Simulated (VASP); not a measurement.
Cu$_{2}$Te (relaxed from the CdI2 structure, space group P-3m1): computed properties

Level of theory: PBEsol GGA, VASP's PBE PAW potentials (set 64) (plane waves; VASP).

```yaml
space_group: P-3m1 (164)
cell: a = 3.9433 Å, b = 3.9433 Å, c = 3.7844 Å, α = 90.00°, β = 90.00°, γ = 120.00°
volume_per_atom: 16.99 Å³/atom
band gap (over mesh and band path): none (metal, semimetal or under 0.01 eV)
density: 8.30 g/cm³
```

Cu2Te has the trigonal space group P-3m1 (No. 164), Pearson symbol hP3. Lattice parameters: a = b = 3.943 Å, c = 3.784 Å, α = β = 90.00°, γ = 120.00°. Te on 1a sees 6 Cu at 2.693 Å and 6 Cu at 3.269 Å. Cu on 2d has 3 Cu at 2.451 Å and 3 Te at 2.693 Å and 3 Te at 3.269 Å. (Neighbours: up to the widest gap in distance over summed covalent radii, below 1.35, at either atom; far metal-metal contacts left out.)

The relaxed structure is no longer layered: Cu-Cu contacts of 2.451 Å bridge the former gap between the layers. Unless said otherwise, spin-orbit coupling is left out, though it shifts the bands of the heavy elements here.

The structure was generated: Cu2Te was put into the CdI2 type (P-3m1), which need not be its known phase. It was relaxed first, which changed the volume by -32 %. Symmetry was kept, so distortions that lower it aren't found.
